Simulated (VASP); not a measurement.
# Si (Fd-3m) in VASP: a series of runs

The runs below take Si through single point, relaxation of cell and atoms, with LDA.

Program: VASP 6.6.1. These are calculated values, not measurements. Logs are shortened: lines on timing, memory, paths and dates and some standing lists are left out, and cuts for length are marked.

### 1 The cell of the first run

The structure is cubic, space group Fd-3m (No. 227). The conventional cell has a = 5.401 Å, b = 5.401 Å, c = 5.401 Å, α = 90.00°, β = 90.00°, γ = 90.00°. Si (site symmetry -43m) has 4 Si at 2.34 Å within 3.1 Å.

### 2 Single point, LDA

The input, INCAR:

```
PREC     = Accurate       # precision mode
ENCUT    = 500            # plane-wave cutoff, eV
EDIFF    = 1E-6           # SCF threshold, eV
ISMEAR   = 0              # smearing method
SIGMA    = 0.02           # smearing width, eV
LREAL    = False          # projectors in reciprocal space
LASPH    = True           # aspherical terms in the spheres
NELM     = 120            # most SCF steps
ALGO     = Normal         # electronic algorithm
ISIF     = 2              # what is computed and relaxed
LWAVE    = False          # write WAVECAR
LCHARG   = False          # write CHGCAR
NBANDS   = 11             # bands
GGA_COMPAT= False
```

The input, KPOINTS:

```
Automatic mesh
0
Gamma
  10 10 10
```

The input, POSCAR:

```
Si
1.0
    0.0000000000      2.7007329253      2.7007329253
    2.7007329253      0.0000000000      2.7007329253
    2.7007329253      2.7007329253      0.0000000000
Si
2
Direct
    0.0000000000      0.0000000000      0.0000000000
    0.2500000000      0.2500000000      0.2500000000
```

Potentials or basis: VASP PAW LDA potentials, release 64 (Si).

On the command line:

```sh
> cat potpaw_LDA.64/Si/POTCAR > POTCAR
> mpirun -np 1 vasp_std > vasp.out
```

OUTCAR:

```text
PREC = Accurate
   ENCUT = 500
   EDIFF = 1E-6
   ISMEAR = 0
   LREAL = False
   LASPH = True
   NELM = 120
   ISIF = 2

 ion  position               nearest neighbor table
   1  0.000  0.000  0.000-   2 2.34   2 2.34   2 2.34   2 2.34
   2  0.250  0.250  0.250-   1 2.34   1 2.34   1 2.34   1 2.34

  LATTYP: Found a face centered cubic cell.
 ALAT       =     5.4014658506

  Lattice vectors:

 A1 = (   0.0000000000,   2.7007329253,   2.7007329253)
 A2 = (   2.7007329253,   0.0000000000,   2.7007329253)
 A3 = (   2.7007329253,   2.7007329253,   0.0000000000)

Analysis of symmetry for initial positions (statically):
=====================================================================
 Subroutine PRICEL returns:
 Original cell was already a primitive cell.

 Routine SETGRP: Setting up the symmetry group for a
 face centered cubic supercell.

 Subroutine GETGRP returns: Found 48 space group operations
 (whereof 24 operations were pure point group operations)
 out of a pool of 48 trial point group operations.

The static configuration has the point symmetry T_d .
 The point group associated with its full space group is O_h .

Analysis of symmetry for dynamics (positions and initial velocities):
=====================================================================
 Subroutine PRICEL returns:
 Original cell was already a primitive cell.

 Routine SETGRP: Setting up the symmetry group for a
 face centered cubic supercell.

 Subroutine GETGRP returns: Found 48 space group operations
 (whereof 24 operations were pure point group operations)
 out of a pool of 48 trial point group operations.

The dynamic configuration has the point symmetry T_d .
 The point group associated with its full space group is O_h .

 Subroutine INISYM returns: Found 48 space group operations
 (whereof 24 operations are pure point group operations),
 and found     1 'primitive' translations

----------------------------------------------------------------------------------------

                                     Primitive cell

  volume of cell :      39.3981

  direct lattice vectors                    reciprocal lattice vectors
     0.000000000  2.700732925  2.700732925    -0.185134930  0.185134930  0.185134930
     2.700732925  0.000000000  2.700732925     0.185134930 -0.185134930  0.185134930
     2.700732925  2.700732925  0.000000000     0.185134930  0.185134930 -0.185134930

  length of vectors
     3.819413131  3.819413131  3.819413131     0.320663104  0.320663104  0.320663104

  position of ions in fractional coordinates (direct lattice)
     0.000000000  0.000000000  0.000000000
     0.250000000  0.250000000  0.250000000

  ion indices of the primitive-cell ions
   primitive index   ion index
                 1           1
                 2           2

----------------------------------------------------------------------------------------

 KPOINTS: Automatic mesh

Automatic generation of k-mesh.
 Grid dimensions read from file:
 generate k-points for:   10   10   10

 Generating k-lattice:

  Cartesian coordinates                     Fractional coordinates (reciprocal lattice)
    -0.018513493  0.018513493  0.018513493     0.100000000  0.000000000  0.000000000
     0.018513493 -0.018513493  0.018513493     0.000000000  0.100000000  0.000000000
     0.018513493  0.018513493 -0.018513493     0.000000000  0.000000000  0.100000000

  Length of vectors
     0.032066310  0.032066310  0.032066310

  Shift w.r.t. Gamma in fractional coordinates (k-lattice)
     0.000000000  0.000000000  0.000000000

 Subroutine IBZKPT returns following result:
 ===========================================

 Found     47 irreducible k-points:

 Following reciprocal coordinates:
            Coordinates               Weight
  0.000000  0.000000  0.000000      1.000000
  0.100000  0.000000  0.000000      8.000000
  0.200000  0.000000  0.000000      8.000000
  0.300000  0.000000  0.000000      8.000000
  0.400000  0.000000  0.000000      8.000000
  0.500000  0.000000  0.000000      4.000000
[... 16 lines left out ...]
  0.300000  0.300000  0.000000      6.000000
  0.400000  0.300000  0.000000     24.000000
 [... further k-points ...]
   k-points           NKPTS =     47   k-points in BZ     NKDIM =     47   number of bands    NBANDS=     11
   number of dos      NEDOS =    301   number of ions     NIONS =      2
   total plane-waves  NPLWV =  21952
   dimension x,y,z NGX =    28 NGY =   28 NGZ =   28
   dimension x,y,z NGXF=    56 NGYF=   56 NGZF=   56
   ions per type =               2
   NGX,Y,Z   is equivalent  to a cutoff of  12.19, 12.19, 12.19 a.u.
   NGXF,Y,Z  is equivalent  to a cutoff of  24.37, 24.37, 24.37 a.u.
 SYSTEM =  unknown system
   PREC   = accura    normal or accurate (medium, high low for compatibility)
   ISTART =      0    job   : 0-new  1-cont  2-samecut
   ICHARG =      2    charge: 1-file 2-atom 10-const
   ISPIN  =      1    spin polarized calculation?
   LNONCOLLINEAR =      F non collinear calculations
   LSORBIT =      F    spin-orbit coupling
   LASPH  =      T    aspherical Exc in radial PAW
   ENCUT  =  500.0 eV  36.75 Ry    6.06 a.u.   6.96  6.96  6.96*2*pi/ulx,y,z
   NELM   =    120;   NELMIN=  2; NELMDL= -5     # of ELM steps
   EDIFF  = 0.1E-05   stopping-criterion for ELM
   LREAL  =      F    real-space projection
   EDIFFG = 0.1E-04   stopping-criterion for IOM
   NSW    =      0    number of steps for IOM
   IBRION =     -1    ionic relax: 0-MD 1-quasi-New 2-CG
   NFREE  =      0    steps in history (QN), initial steepest desc. (CG)
   ISIF   =      2    stress and relaxation
   ISYM   =      2    0-nonsym 1-usesym 2-fastsym
   POTIM  = 0.5000    time-step for ionic-motion
   TEBEG  =    0.0;   TEEND  =   0.0 temperature during run
   PSTRESS=    0.0 pullay stress
   NELECT =       8.0000    total number of electrons
   NUPDOWN=      -1.0000    fix difference up-down
   EMIN   =  10.00;   EMAX   =-10.00  energy-range for DOS
   EFERMI =   0.00;   METHOD = LEGACY
   ISMEAR =     0;   SIGMA  =   0.02  broadening in eV -4-tet -1-fermi 0-gaus
   EFERMI_NEDOS =   21; number of points for ismear=-14 and -15
   IALGO  =     38    algorithm
   IMIX   =      4    mixing-type and parameters
     AMIX     =   0.40;   BMIX     =  1.00
     AMIX_MAG =   1.60;   BMIX_MAG =  1.00
  volume/ion in A,a.u.               =      19.70       132.94
  Fermi-wavevector in a.u.,A,eV,Ry     =   0.962232  1.818355 12.597507  0.925891
  Thomas-Fermi vector in A             =   2.091673
   LORBIT       =      0    0 simple, 1 ext, 2 COOP (PROOUT), +10 PAW based schemes
   GGA     = CA    functional components
   LHFCALC =     F    Hartree Fock is set to
   AEXX    =    0.0000 exact exchange contribution
   IVDW    =     0    specifies the selected vdW correction
   LEPSILON=     F    determine dielectric tensor
   LRPA    =     F    only Hartree local field effects (RPA)
 non-spin polarized calculation
 Gauss-broadening in eV      SIGMA  =   0.02
  energy-cutoff  :      500.00
  volume of cell :       39.40
 maximum number of plane-waves:      1010
   NGX = 13   NGY = 13   NGZ = 13

 number of electron       8.0000001 magnetization

 Free energy of the ion-electron system (eV)
  ---------------------------------------------------
  ext. energy  EPLUGINS =         0.00000000
  ---------------------------------------------------
  free energy    TOTEN  =       -11.91903638 eV

  energy without entropy =      -11.91903638  energy(sigma->0) =      -11.91903638

 E-fermi :   6.0966     XC(G=0):  -9.6666

 val. band max:        5.9362944062   @ k =   0.0000   0.0000   0.0000
 cond. band min:       6.3883445150   @ k =   0.4000   0.4000   0.0000
 fundamental gap:      0.4520501088
 Fermi energy:         6.0965893145

 k-point     1 :       0.0000    0.0000    0.0000
  band No.  band energies     occupation
      1      -6.1322      2.00000
      2       5.9363      2.00000
      3       5.9363      2.00000
      4       5.9363      2.00000
      5       8.4672      0.00000
      6       8.4672      0.00000
      7       8.4672      0.00000
      8       9.3317      0.00000
      9      13.6723      0.00000
     10      13.6723      0.00000
     11      13.6828      0.00000

 k-point     2 :       0.1000    0.0000    0.0000
  band No.  band energies     occupation
      1      -5.9994      2.00000
      2       4.7774      2.00000
      3       5.7340      2.00000
      4       5.7340      2.00000
      5       8.4792      0.00000
      6       8.7642      0.00000
      7       8.7642      0.00000
      8      10.2440      0.00000
      9      13.2935      0.00000
     10      13.2935      0.00000
     11      14.2400      0.00000

 k-point     3 :       0.2000    0.0000    0.0000
  band No.  band energies     occupation
      1      -5.6072      2.00000
      2       2.8933      2.00000
      3       5.3485      2.00000
      4       5.3485      2.00000
      5       8.1165      0.00000
      6       9.2745      0.00000
      7       9.2745      0.00000
      8      11.9857      0.00000
      9      12.9602      0.00000
     10      12.9602      0.00000
     11      14.9181      0.00000
[... 267 lines left out ...]
 k-point    23 :       0.3000    0.3000    0.0000
  band No.  band energies     occupation
      1      -4.5609      2.00000
      2       1.5094      2.00000
      3       3.6704      2.00000
      4       3.6704      2.00000
      5       6.6853      0.00000
      6       8.2324      0.00000
      7      12.5873      0.00000
      8      12.5873      0.00000
      9      15.0891      0.00000
     10      15.4269      0.00000
     11      18.2800      0.00000

 k-point    24 :       0.4000    0.3000    0.0000
  band No.  band energies     occupation
      1      -3.9387      2.00000
      2       0.4936      2.00000
      3       3.0212      2.00000
      4       3.4637      2.00000
      5       6.8734      0.00000
      6       8.0678      0.00000
      7      12.8874      0.00000
      8      13.0023      0.00000
      9      16.4428      0.00000
     10      16.7302      0.00000
     11      18.0366      0.00000

 [... further k-points ...]

------------------------ aborting loop because EDIFF is reached ----------------------------------------

  FORCE on cell =-STRESS in cart. coord.  units (eV):
  Direction    XX          YY          ZZ          XY          YZ          ZX
  --------------------------------------------------------------------------------------
  -------------------------------------------------------------------------------------
  Total        0.0179101      0.0179101      0.0179101      0.0000000      0.0000000      0.0000000
  in kB        0.7283385      0.7283385      0.7283385      0.0000000      0.0000000      0.0000000
  external PRESSURE =       0.7283385 kB  Pullay stress =       0.0000000 kB

 VOLUME and BASIS-vectors are now :
 -----------------------------------------------------------------------------
  energy-cutoff  :      500.00
  volume of cell :       39.40
      direct lattice vectors                 reciprocal lattice vectors
     0.000000000  2.700732925  2.700732925    -0.185134930  0.185134930  0.185134930
     2.700732925  0.000000000  2.700732925     0.185134930 -0.185134930  0.185134930
     2.700732925  2.700732925  0.000000000     0.185134930  0.185134930 -0.185134930

 POSITION                                       TOTAL-FORCE (eV/Angst)
 -----------------------------------------------------------------------------------
      0.00000      0.00000      0.00000        -0.000000     -0.000000     -0.000000
      1.35037      1.35037      1.35037         0.000000      0.000000      0.000000
 -----------------------------------------------------------------------------------
    total drift:                                0.000000      0.000000     -0.000000

  FREE ENERGIE OF THE ION-ELECTRON SYSTEM (eV)
  ---------------------------------------------------
  free  energy   TOTEN  =       -11.9190363793 eV

  energy  without entropy=      -11.9190363793  energy(sigma->0) =      -11.91903638
```

Run time: 8 s. Hardware: 1 thread of Intel Xeon (Emerald Rapids), shared host; peak memory 0.14 GiB.

What came out:

```
Free energy            : -11.9190 eV
Pressure               : 0.1 GPa
Band gap on the k mesh : 0.45 eV (least direct gap 2.53 eV)
```

Levels at points of the mesh, in eV from the valence-band top:
```tsv
k point	band 1	band 2	band 3	band 4	band 5	band 6	band 7	band 8	band 9
(0.00, 0.00, 0.00)	-12.07	0.00	0.00	0.00	2.53	2.53	2.53	3.40	7.74
(0.50, 0.00, 0.00)	-9.69	-7.07	-1.21	-1.21	1.49	3.29	3.29	7.54	10.56
(0.50, 0.50, 0.00)	-7.87	-7.87	-2.90	-2.90	0.57	0.57	10.12	10.12	10.97
```

(Part 1 of 2 ends here.)
